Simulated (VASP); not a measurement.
Input:

```
TiS2
1.0
    1.65250    -2.86222     0.00000
    1.65250     2.86222     0.00000
    0.00000     0.00000     5.96121
Ti S
1 2
Cartesian
  0.00000   0.00000   0.00000
  1.65250   0.95408   1.38164
  1.65250  -0.95408   4.57956
```

Computed with PBE GGA, VASP's PBE PAW potentials (set 64) (plane waves; VASP). Settings: 480 eV cut-off, 10×10×6 Γ-centred mesh, first-order Methfessel-Paxton smearing of 0.10 eV, potentials Ti_sv S.

Without a dispersion term in the relaxation, distances and binding between the weakly bound layers, chains or molecules are unreliable, and so is what depends on them.

Give the stress tensor in GPa (positive for a compressed cell).

```
9.99  0.00  0.00
0.00  9.99  0.00
0.00  0.00  9.69
```
The pressure is its mean diagonal, 9.89 GPa.

The compound is TiS2 in the 1T layered structure. This cell was strained or had an atom moved on purpose.
